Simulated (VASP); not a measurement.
OSZICAR of a VASP run on FeF₃ (space group R-3c):

OSZICAR:
```
       N       E                     dE             d eps       ncg     rms          rms(c)
DAV:   1     0.679802091273E+03    0.67980E+03   -0.24807E+04   912   0.138E+03
DAV:   2     0.349982992759E+02   -0.64480E+03   -0.58654E+03   996   0.410E+02
DAV:   3    -0.558686341834E+02   -0.90867E+02   -0.88147E+02  1036   0.188E+02
DAV:   4    -0.590861218852E+02   -0.32175E+01   -0.32106E+01  1066   0.411E+01
DAV:   5    -0.592037764673E+02   -0.11765E+00   -0.11760E+00  1134   0.719E+00    0.356E+01
DAV:   6    -0.491215611515E+02    0.10082E+02   -0.53101E+01  1262   0.843E+01    0.378E+01
DAV:   7    -0.485144698842E+02    0.60709E+00   -0.47921E+00  1292   0.469E+01    0.223E+01
DAV:   8    -0.483579613544E+02    0.15651E+00   -0.96023E-01  1412   0.125E+01    0.133E+01
DAV:   9    -0.483037735223E+02    0.54188E-01   -0.18300E-01  1416   0.110E+01    0.337E+00
DAV:  10    -0.482814202941E+02    0.22353E-01   -0.14559E-01  1232   0.110E+01    0.143E+00
DAV:  11    -0.482848602756E+02   -0.34400E-02   -0.32197E-02  1400   0.325E+00    0.757E-01
DAV:  12    -0.482824845924E+02    0.23757E-02   -0.83815E-03  1262   0.232E+00    0.132E-01
DAV:  13    -0.482825804723E+02   -0.95880E-04   -0.94943E-04  1194   0.185E-01    0.699E-02
DAV:  14    -0.482825542649E+02    0.26207E-04   -0.26988E-04  1236   0.454E-01    0.629E-02
DAV:  15    -0.482825493561E+02    0.49089E-05   -0.41896E-05  1310   0.162E-01    0.179E-02
DAV:  16    -0.482825486870E+02    0.66909E-06   -0.29678E-06   904   0.393E-02
   1 F= -.48282549E+02 E0= -.48228399E+02  d E =-.108299E+00  mag=     9.1872
```

Problem. Which electronic solver shows in the log?

Solution. It is blocked Davidson (ALGO = Normal, or the opening steps of other solvers). The INCAR had ALGO = Normal.

Problem. How was spin treated?

Solution. Collinear spin (ISPIN = 2): the summary line carries one mag value, 9.19 μB in the cell.

Problem. Can the final energy be trusted as converged?

Solution. Self-consistency was reached. It stopped with EDIFF = 1E-6, NELM = 100 (LDA (Ceperley-Alder, Perdew-Zunger), plane waves, VASP's LDA PAW potentials (set 64)).  The moments were started parallel, and other spin orders were not tried in this run.

The structure comes from a measured FeF3 entry of the Crystallography Open Database, whose conditions weren't checked. The cell was not relaxed at this level. The k-mesh is coarse (spacing up to 0.49 per Å, 2π included), so the numbers may not be converged in it. The run is one of a series of settings (GGA removed, POTCAR Fe F (LDA.64 set) against the base run), some of them coarse on purpose.
